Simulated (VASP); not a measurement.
These are MS2 meta-GGA, VASP's PBE PAW potentials (set 64) (plane waves; VASP) values and carry that method's errors.

Input for VASP

File POSCAR:
```
Cs
1
   -3.1480287152     3.1480287152     3.1480287152
    3.1480287152    -3.1480287152     3.1480287152
    3.1480287152     3.1480287152    -3.1480287152
Cs
1
Direct
  0.0000000000   0.0000000000   0.0000000000
```

KPOINTS:
```
Automatic
0
G
8 8 8
0 0 0
```

**INCAR**
```
SYSTEM = Cs
PREC = Accurate; ENCUT = 520; LREAL = .FALSE.
LASPH = .TRUE.
EDIFF = 1E-7; NELM = 100; ALGO = Normal
LMAXMIX = 4; LMIXTAU = .TRUE.
ISMEAR = 1; SIGMA = 0.1
METAGGA = MS2
ISIF = 2
LWAVE = .FALSE.; LCHARG = .FALSE.
```

POTCAR, in this order: Cs_sv (PBE.64 set). Program: vasp_std.

Problem. What will the output report for the number of irreducible k-points (NKPTS), largest plane-wave count, number of space-group operations, FFT grid (NGX, NGY, NGZ)?

Solution. 
| Property | Result |
|---|---|
| number of irreducible k-points (NKPTS) | 29 |
| largest plane-wave count | 3396 |
| number of space-group operations | 48 |
| FFT grid (NGX, NGY, NGZ) | 42 × 42 × 42 |

The compound is Cs in the bcc structure. This cell is one point of a volume scan, at 1.03 of the reference volume.
